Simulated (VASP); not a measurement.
# CsIBrF (P4mm) in VASP: notebook

The runs below take CsIBrF through single point, with r2SCAN.

All numbers are computed with VASP 6.6.1; they aren't measurements. Logs are shortened: lines on timing, memory, paths and dates and some standing lists are left out, and cuts for length are marked.

## 1. The cell of the first run

It takes space group P4mm (No. 99, tetragonal). The conventional cell has a = 4.331 Å, b = 4.331 Å, c = 7.806 Å, α = 90.00°, β = 90.00°, γ = 90.00°. Cs (site symmetry 4mm) has 4 F at 3.12 Å and 4 Br at 3.87 Å and 4 I at 4.17 Å and 4 Cs at 4.33 Å within 4.4 Å. Within 3.4 Å of Br (site symmetry 4mm) lie 1 I at 2.61 Å and 1 F at 2.94 Å. I (site symmetry 4mm) has 1 F at 2.25 Å and 1 Br at 2.61 Å within 3.0 Å. F (site symmetry 4mm) has 1 I at 2.25 Å and 1 Br at 2.94 Å and 4 Cs at 3.12 Å within 3.2 Å.

## 2. Single point, r2SCAN

Contents of POSCAR:

```
CsIBrF
1.0
    4.3314075440      0.0000000000      0.0000000000
    0.0000000000      4.3314075440      0.0000000000
    0.0000000000      0.0000000000      7.8055802710
Cs Br I F
1 1 1 1
Direct
    0.0000000000      0.0000000000      0.0329864683
    0.5000000000      0.5000000000      0.3367837755
    0.5000000000      0.5000000000      0.6707111528
    0.5000000000      0.5000000000      0.9595186034
```

Contents of INCAR.step1:

```
SYSTEM = CsIBrF
  PREC = Accurate
  ENCUT = 520
  ISMEAR = 0
  SIGMA = 0.01
  LREAL = .False.
  LASPH = .True.
  NELM = 80
  NBANDS = 23
  GGA = PE
  ALGO = Normal
  EDIFF = 1E-4
  LWAVE = .True.
  LCHARG = .False.
```

Contents of INCAR.step2:

```
SYSTEM = CsIBrF
  PREC = Accurate
  ENCUT = 520
  EDIFF = 1E-6
  ISMEAR = 0
  SIGMA = 0.01
  LREAL = .False.
  LASPH = .True.
  NELM = 80
  ALGO = Normal
  ISIF = 2
  LWAVE = .False.
  LCHARG = .False.
  METAGGA = R2SCAN
  LMIXTAU = .True.
  NBANDS = 23
  ISTART = 1
```

Contents of KPOINTS:

```
regular mesh
0
Gamma
  6 6 4
  0 0 0
```

Potentials or basis: VASP PAW PBE potentials, release 64 (Cs_sv, Br, I, F).

Run with:

```bash
$ cat potpaw_PBE.64/Cs_sv/POTCAR potpaw_PBE.64/Br/POTCAR potpaw_PBE.64/I/POTCAR potpaw_PBE.64/F/POTCAR > POTCAR
$ cp INCAR.step1 INCAR
$ mpirun -np 1 vasp_std > vasp.out
$ cp INCAR.step2 INCAR
$ mpirun -np 1 vasp_std > vasp.out
```

OUTCAR:

```text
SYSTEM = CsIBrF
   PREC = Accurate
   ENCUT = 520
   EDIFF = 1E-6
   ISMEAR = 0
   LREAL = .False.
   LASPH = .True.
   NELM = 80
   ISIF = 2
   METAGGA = R2SCAN
   ISTART = 1

 ion  position               nearest neighbor table
   1  0.000  0.000  0.033-
   2  0.500  0.500  0.337-   3 2.61
   3  0.500  0.500  0.671-   4 2.25   2 2.61
   4  0.500  0.500  0.960-   3 2.25

  LATTYP: Found a simple tetragonal cell.
 ALAT       =     4.3314075440
 C/A-ratio  =     1.8020886263

  Lattice vectors:

 A1 = (   4.3314075440,   0.0000000000,   0.0000000000)
 A2 = (   0.0000000000,   4.3314075440,   0.0000000000)
 A3 = (   0.0000000000,   0.0000000000,   7.8055802710)

Analysis of symmetry for initial positions (statically):
=====================================================================
 Subroutine PRICEL returns:
 Original cell was already a primitive cell.

 Routine SETGRP: Setting up the symmetry group for a
 simple tetragonal supercell.

 Subroutine GETGRP returns: Found  8 space group operations
 (whereof  8 operations were pure point group operations)
 out of a pool of 16 trial point group operations.

The static configuration has the point symmetry C_4v.

Analysis of symmetry for dynamics (positions and initial velocities):
=====================================================================
 Subroutine PRICEL returns:
 Original cell was already a primitive cell.

 Routine SETGRP: Setting up the symmetry group for a
 simple tetragonal supercell.

 Subroutine GETGRP returns: Found  8 space group operations
 (whereof  8 operations were pure point group operations)
 out of a pool of 16 trial point group operations.

The dynamic configuration has the point symmetry C_4v.

 Subroutine INISYM returns: Found  8 space group operations
 (whereof  8 operations are pure point group operations),
 and found     1 'primitive' translations

----------------------------------------------------------------------------------------

                                     Primitive cell

  volume of cell :     146.4412

  direct lattice vectors                    reciprocal lattice vectors
     4.331407544  0.000000000  0.000000000     0.230871833  0.000000000  0.000000000
     0.000000000  4.331407544  0.000000000     0.000000000  0.230871833  0.000000000
[... 87 lines left out ...]
   ENCUT  =  520.0 eV  38.22 Ry    6.18 a.u.   8.05  8.05 14.51*2*pi/ulx,y,z
   NELM   =     80;   NELMIN=  2; NELMDL=  0     # of ELM steps
   EDIFF  = 0.1E-05   stopping-criterion for ELM
   LREAL  =      F    real-space projection
   EDIFFG = 0.1E-04   stopping-criterion for IOM
   NSW    =      0    number of steps for IOM
   IBRION =     -1    ionic relax: 0-MD 1-quasi-New 2-CG
   NFREE  =      0    steps in history (QN), initial steepest desc. (CG)
   ISIF   =      2    stress and relaxation
   ISYM   =      2    0-nonsym 1-usesym 2-fastsym
   POTIM  = 0.5000    time-step for ionic-motion
   TEBEG  =    0.0;   TEEND  =   0.0 temperature during run
   PSTRESS=    0.0 pullay stress
   NELECT =      30.0000    total number of electrons
   NUPDOWN=      -1.0000    fix difference up-down
   EMIN   =  10.00;   EMAX   =-10.00  energy-range for DOS
   EFERMI =   0.00;   METHOD = LEGACY
   ISMEAR =     0;   SIGMA  =   0.01  broadening in eV -4-tet -1-fermi 0-gaus
   EFERMI_NEDOS =   21; number of points for ismear=-14 and -15
   IALGO  =     38    algorithm
   IMIX   =      4    mixing-type and parameters
     AMIX     =   0.40;   BMIX     =  1.00
     AMIX_MAG =   1.60;   BMIX_MAG =  1.00
  volume/ion in A,a.u.               =      36.61       247.06
  Fermi-wavevector in a.u.,A,eV,Ry     =   0.965074  1.823726 12.672040  0.931369
  Thomas-Fermi vector in A             =   2.094760
   LORBIT       =      0    0 simple, 1 ext, 2 COOP (PROOUT), +10 PAW based schemes
   METAGGA = R2SCAN    functional components
   LHFCALC =     F    Hartree Fock is set to
   AEXX    =    0.0000 exact exchange contribution
   IVDW    =     0    specifies the selected vdW correction
   LEPSILON=     F    determine dielectric tensor
   LRPA    =     F    only Hartree local field effects (RPA)
 non-spin polarized calculation
 Gauss-broadening in eV      SIGMA  =   0.01
  energy-cutoff  :      520.00
  volume of cell :      146.44
 maximum number of plane-waves:      4008
   NGX = 17   NGY = 17   NGZ = 29

 number of electron      29.9999993 magnetization

 Free energy of the ion-electron system (eV)
  ---------------------------------------------------
  ext. energy  EPLUGINS =         0.00000000
  ---------------------------------------------------
  free energy    TOTEN  =       -72.08272346 eV

  energy without entropy =      -72.08272346  energy(sigma->0) =      -72.08272346

 E-fermi :   0.1427     XC(G=0):  -7.9214

 val. band max:        0.0805225338   @ k =   0.5000   0.0000   0.5000
 cond. band min:       1.9192334219   @ k =   0.0000   0.0000   0.5000
 fundamental gap:      1.8387108882
 Fermi energy:         0.1426852592

 k-point     1 :       0.0000    0.0000    0.0000
  band No.  band energies     occupation
      1     -23.2285      2.00000
      2     -20.9094      2.00000
      3     -14.8533      2.00000
      4     -11.9701      2.00000
      5      -7.4086      2.00000
      6      -7.2609      2.00000
[... 613 lines left out ...]
     22       8.6208      0.00000
     23       8.7963      0.00000

 [... further k-points ...]

------------------------ aborting loop because EDIFF is reached ----------------------------------------

  FORCE on cell =-STRESS in cart. coord.  units (eV):
  Direction    XX          YY          ZZ          XY          YZ          ZX
  --------------------------------------------------------------------------------------
  -------------------------------------------------------------------------------------
  Total       -0.0267456     -0.0267456     -0.0974702      0.0000000      0.0000000      0.0000000
  in kB       -0.2926167     -0.2926167     -1.0663980      0.0000000      0.0000000      0.0000000
  external PRESSURE =      -0.5505438 kB  Pullay stress =       0.0000000 kB

 VOLUME and BASIS-vectors are now :
 -----------------------------------------------------------------------------
  energy-cutoff  :      520.00
  volume of cell :      146.44
      direct lattice vectors                 reciprocal lattice vectors
     4.331407544  0.000000000  0.000000000     0.230871833  0.000000000  0.000000000
     0.000000000  4.331407544  0.000000000     0.000000000  0.230871833  0.000000000
     0.000000000  0.000000000  7.805580271     0.000000000  0.000000000  0.128113473

 POSITION                                       TOTAL-FORCE (eV/Angst)
 -----------------------------------------------------------------------------------
      0.00000      0.00000      0.25748        -0.000000     -0.000000      0.004666
      2.16570      2.16570      2.62879         0.000000     -0.000000      0.013637
      2.16570      2.16570      5.23529         0.000000      0.000000     -0.000093
      2.16570      2.16570      7.48960         0.000000     -0.000000     -0.018210
 -----------------------------------------------------------------------------------
    total drift:                                0.000000     -0.000000      0.001592

  FREE ENERGIE OF THE ION-ELECTRON SYSTEM (eV)
  ---------------------------------------------------
  free  energy   TOTEN  =       -72.0827234609 eV

  energy  without entropy=      -72.0827234609  energy(sigma->0) =      -72.08272346
```

OUTCAR.step1:

```text
SYSTEM = CsIBrF
   PREC = Accurate
   ENCUT = 520
   ISMEAR = 0
   LREAL = .False.
   LASPH = .True.
[... 853 lines left out ...]
      2.16570      2.16570      2.62879         0.000000     -0.000000     -0.046340
      2.16570      2.16570      5.23529         0.000000     -0.000000     -0.072389
      2.16570      2.16570      7.48960         0.000000      0.000000      0.081406
 -----------------------------------------------------------------------------------
    total drift:                                0.000000     -0.000000      0.000452

  FREE ENERGIE OF THE ION-ELECTRON SYSTEM (eV)
  ---------------------------------------------------
  free  energy   TOTEN  =       -11.4806485633 eV

  energy  without entropy=      -11.4806485633  energy(sigma->0) =      -11.48064856
```

OSZICAR.step1:

```text
N       E                     dE             d eps       ncg     rms          rms(c)
DAV:   1     0.197431418807E+03    0.19743E+03   -0.12434E+04  1380   0.109E+03
DAV:   2     0.452818327713E+01   -0.19290E+03   -0.18477E+03  1911   0.207E+02
DAV:   3    -0.126688853092E+02   -0.17197E+02   -0.17133E+02  1794   0.690E+01
DAV:   4    -0.128701004797E+02   -0.20122E+00   -0.20118E+00  1736   0.866E+00
DAV:   5    -0.128725428873E+02   -0.24424E-02   -0.24424E-02  1934   0.845E-01    0.863E+00
DAV:   6    -0.114954902358E+02    0.13771E+01   -0.40660E+00  1583   0.188E+01    0.553E+00
DAV:   7    -0.115052219275E+02   -0.97317E-02   -0.92301E-01  1583   0.491E+00    0.374E+00
DAV:   8    -0.114852622579E+02    0.19960E-01   -0.14217E-01  1709   0.249E+00    0.130E+00
DAV:   9    -0.114803656428E+02    0.48966E-02   -0.51243E-02  1724   0.176E+00    0.232E-01
DAV:  10    -0.114801173258E+02    0.24832E-03   -0.85596E-03  1591   0.622E-01    0.124E-01
DAV:  11    -0.114804526812E+02   -0.33536E-03   -0.71594E-04  1548   0.159E-01    0.613E-02
DAV:  12    -0.114806523605E+02   -0.19968E-03   -0.28898E-04  1245   0.110E-01    0.313E-02
DAV:  13    -0.114806485633E+02    0.37972E-05   -0.74521E-05  1245   0.641E-02
   1 F= -.11480649E+02 E0= -.11480649E+02  d E =-.887136E-32
```

Run time: 4.1 min. Hardware: 1 thread of Intel Xeon Platinum 8488C (Sapphire Rapids), shared host; peak memory 0.32 GiB.

What came out:

* Free energy: -72.0827 eV
* Pressure: -0.1 GPa
* Largest force: 0.018 eV/Å
* Band gap on the k mesh: 1.84 eV (least direct gap 1.96 eV)

Forces in eV/Å, atoms in the order of the input:
```
Cs   0.000  0.000  0.005
Br   0.000  0.000  0.014
I    0.000  0.000  0.000
F    0.000  0.000 -0.018
```

Stress tensor (GPa, compression positive):
```
-0.03  0.00  0.00
 0.00 -0.03  0.00
 0.00  0.00 -0.11
```

Levels at points of the mesh, in eV from the valence-band top:
```
           k point  band 11  band 12  band 13  band 14  band 15  band 16  band 17  band 18  band 19  band 20
(0.00, 0.00, 0.00)    -3.11    -1.79    -1.79    -0.23    -0.23     2.99     4.61     5.07     6.20     7.72
(0.50, 0.00, 0.00)    -2.92    -2.65    -1.69    -1.20    -0.09     2.97     6.03     6.57     7.01     7.17
(0.50, 0.50, 0.00)    -2.98    -2.53    -2.53    -1.14    -1.14     3.27     5.17     7.19     7.19     7.47
(0.00, 0.00, 0.50)    -1.86    -1.86    -1.84    -0.12    -0.12     1.84     5.15     5.31     6.03     6.79
(0.50, 0.00, 0.50)    -2.75    -1.80    -1.78    -1.21     0.00     2.33     5.91     6.36     7.20     7.87
(0.50, 0.50, 0.50)    -2.57    -2.57    -1.73    -0.99    -0.99     2.25     5.87     6.29     6.29     6.58
```

Caveat: the PAW data sets were made with another functional, which shifts forces and pressure a little; spin-orbit coupling is left out, which moves the levels of the heavy elements.

## 3. Single point, r2SCAN

Contents of POSCAR:

```
CsIBrF
1.0
    4.3314075440      0.0000000000      0.0000000000
    0.0000000000      4.3314075440      0.0000000000
    0.0000000000      0.0000000000      7.8055802711
Cs Br I F
1 1 1 1
Direct
    0.0000000000      0.0000000000      0.0329864683
    0.5000000000      0.5000000000      0.3367837755
    0.5000000000      0.5000000000      0.6707111528
    0.5000000000      0.5000000000     -0.0404813966
```

Contents of INCAR.step1:

```
SYSTEM = CsIBrF
  PREC = Accurate
  ENCUT = 520
  ISMEAR = 0
  SIGMA = 0.01
  LREAL = .FALSE.
  LASPH = .TRUE.
  NELM = 80
  NBANDS = 23
  GGA = PE
  ALGO = Normal
  EDIFF = 1E-4
  LWAVE = .TRUE.
  LCHARG = .FALSE.
```

Contents of INCAR.step2:

```
SYSTEM = CsIBrF
  PREC = Accurate
  ENCUT = 520
  EDIFF = 1E-6
  ISMEAR = 0
  SIGMA = 0.01
  LREAL = .FALSE.
  LASPH = .TRUE.
  NELM = 80
  ALGO = Normal
  ISIF = 2
  LWAVE = .FALSE.
  LCHARG = .FALSE.
  METAGGA = R2SCAN
  LMIXTAU = .TRUE.
  NBANDS = 23
  ISTART = 1
```

Contents of KPOINTS:

```
Automatic mesh
0
G
  6 6 4
  0 0 0
```

Potentials or basis: VASP PAW PBE potentials, release 64 (Cs_sv, Br, I, F).

Run with:

```bash
$ cat potpaw_PBE.64/Cs_sv/POTCAR potpaw_PBE.64/Br/POTCAR potpaw_PBE.64/I/POTCAR potpaw_PBE.64/F/POTCAR > POTCAR
$ cp INCAR.step1 INCAR
$ mpirun -np 1 vasp_std > vasp.out
$ cp INCAR.step2 INCAR
$ mpirun -np 1 vasp_std > vasp.out
```

Run time: 4 min. Hardware: 1 thread of Intel Xeon Platinum 8488C (Sapphire Rapids), shared host; peak memory 0.33 GiB.

Results (log left out):

| Quantity | Value |
| --- | --- |
| Free energy | -72.0827 eV |
| Pressure | -0.1 GPa |
| Largest force | 0.018 eV/Å |
| Band gap on the k mesh | 1.84 eV (least direct gap 1.96 eV) |

Forces on the atoms (eV/Å):
```
Cs   0.000  0.000  0.005
Br   0.000  0.000  0.014
I    0.000  0.000  0.000
F    0.000  0.000 -0.018
```

Stress tensor (GPa, compression positive):
```
-0.03  0.00  0.00
 0.00 -0.03  0.00
 0.00  0.00 -0.11
```

Levels at points of the mesh, in eV from the valence-band top:
```csv
k point,band 13,band 14,band 15,band 16,band 17,band 18
"(0.00, 0.00, 0.00)",-1.79,-0.23,-0.23,2.99,4.61,5.07
"(0.50, 0.00, 0.00)",-1.69,-1.20,-0.09,2.97,6.03,6.57
"(0.50, 0.50, 0.00)",-2.53,-1.14,-1.14,3.27,5.17,7.19
"(0.00, 0.00, 0.50)",-1.84,-0.12,-0.12,1.84,5.15,5.31
"(0.50, 0.00, 0.50)",-1.78,-1.21,0.00,2.33,5.91,6.36
"(0.50, 0.50, 0.50)",-1.73,-0.99,-0.99,2.25,5.87,6.29
```

Caveat: the PAW data sets were made with another functional, which shifts forces and pressure a little; spin-orbit coupling is left out, which moves the levels of the heavy elements. A k mesh can miss the band edges.
